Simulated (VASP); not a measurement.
All values below come from r2SCAN meta-GGA, VASP's PBE PAW potentials (set 64) (plane waves; VASP).

A VASP calculation is set up with these files.

**KPOINTS**
```
Automatic
0
gamma
  7 7 7
```

### POSCAR
```
KCl
1
    0.0000000000     3.1450000000     3.1450000000
    3.1450000000     0.0000000000     3.1450000000
    3.1450000000     3.1450000000     0.0000000000
K Cl
1 1
Direct
  0.0000000000   0.0000000000   0.0000000000
  0.5000000000   0.5000000000   0.5000000000
```

INCAR:
```
SYSTEM  =  KCl
PREC  =  Accurate; ENCUT  =  480; LREAL  =  .FALSE.
LASPH  =  .TRUE.
EDIFF  =  1E-6; NELM  =  100; ALGO  =  Normal
LMIXTAU  =  .TRUE.
ISMEAR  =  0; SIGMA  =  0.05
METAGGA  =  R2SCAN
IBRION  =  2; NSW  =  60; ISIF  =  3
EDIFFG  =  -0.01
LWAVE  =  .FALSE.; LCHARG  =  .FALSE.
```

POTCAR, in this order: K_sv Cl (PBE.64 set). Program: vasp_std.

Output of the run:

File OSZICAR:
```
       N       E                     dE             d eps       ncg     rms          rms(c)
DAV:   1     0.953889525916E+02    0.95389E+02   -0.73444E+03   480   0.117E+03
DAV:   2    -0.135552754856E+02   -0.10894E+03   -0.10003E+03   612   0.286E+02
DAV:   3    -0.203946731166E+02   -0.68394E+01   -0.68061E+01   596   0.654E+01
DAV:   4    -0.206921104567E+02   -0.29744E+00   -0.29706E+00   840   0.122E+01
DAV:   5    -0.206942848096E+02   -0.21744E-02   -0.21743E-02   620   0.110E+00    0.336E+00
DAV:   6    -0.165501665092E+02    0.41441E+01   -0.16092E+00   652   0.135E+01    0.307E+00
DAV:   7    -0.161796865506E+02    0.37048E+00   -0.38525E-01   816   0.739E+00    0.844E-01
DAV:   8    -0.172980916079E+02   -0.11184E+01   -0.42216E-01   528   0.588E+00    0.127E+00
DAV:   9    -0.164294550125E+02    0.86864E+00   -0.15050E-01   528   0.422E+00    0.953E-01
DAV:  10    -0.164785460581E+02   -0.49091E-01   -0.24083E-01   488   0.555E+00    0.261E-01
DAV:  11    -0.164940798154E+02   -0.15534E-01   -0.12467E-02   592   0.151E+00    0.243E-01
DAV:  12    -0.164672791011E+02    0.26801E-01   -0.18192E-02   488   0.188E+00    0.256E-01
DAV:  13    -0.164751720448E+02   -0.78929E-02   -0.13873E-02   488   0.160E+00    0.112E-01
DAV:  14    -0.165017249116E+02   -0.26553E-01   -0.59079E-03   488   0.108E+00    0.695E-02
DAV:  15    -0.165002552106E+02    0.14697E-02   -0.22727E-04   684   0.170E-01    0.952E-02
DAV:  16    -0.165051146501E+02   -0.48594E-02   -0.22504E-03   488   0.613E-01    0.444E-02
DAV:  17    -0.165051480496E+02   -0.33400E-04   -0.14278E-04   568   0.123E-01    0.240E-02
DAV:  18    -0.165051600556E+02   -0.12006E-04   -0.15239E-05   600   0.475E-02    0.153E-02
DAV:  19    -0.165051634435E+02   -0.33879E-05   -0.61491E-06   596   0.273E-02    0.123E-02
DAV:  20    -0.165051673883E+02   -0.39448E-05   -0.38687E-06   576   0.229E-02    0.443E-03
DAV:  21    -0.165051667117E+02    0.67653E-06   -0.25454E-07   444   0.639E-03
   1 F= -.16505167E+02 E0= -.16505167E+02  d E =-.165052E+02
```

OUTCAR:
```
------------------------ aborting loop because EDIFF is reached ----------------------------------------
  FORCE on cell =-STRESS in cart. coord.  units (eV):
  Direction    XX          YY          ZZ          XY          YZ          ZX
  --------------------------------------------------------------------------------------
  Total       -0.0084244     -0.0084244     -0.0084244     -0.0000000      0.0000000      0.0000000
  in kB       -0.2169479     -0.2169479     -0.2169479     -0.0000000      0.0000000      0.0000000
  external PRESSURE =      -0.2169479 kB  Pullay stress =       0.0000000 kB
  volume of cell :       62.21
      direct lattice vectors                 reciprocal lattice vectors
     0.000000000  3.145000000  3.145000000    -0.158982512  0.158982512  0.158982512
     3.145000000  0.000000000  3.145000000     0.158982512 -0.158982512  0.158982512
     3.145000000  3.145000000  0.000000000     0.158982512  0.158982512 -0.158982512
  FREE ENERGIE OF THE ION-ELECTRON SYSTEM (eV)
  ---------------------------------------------------
  free  energy   TOTEN  =       -16.5051667117 eV

  energy  without entropy=      -16.5051667117  energy(sigma->0) =      -16.50516671

 reached required accuracy - stopping structural energy minimisation
```
(Selected blocks of OUTCAR.)

The compound is KCl in the rock salt structure. The relaxation of the cell met its force criterion at the first step, so the starting cell was kept.
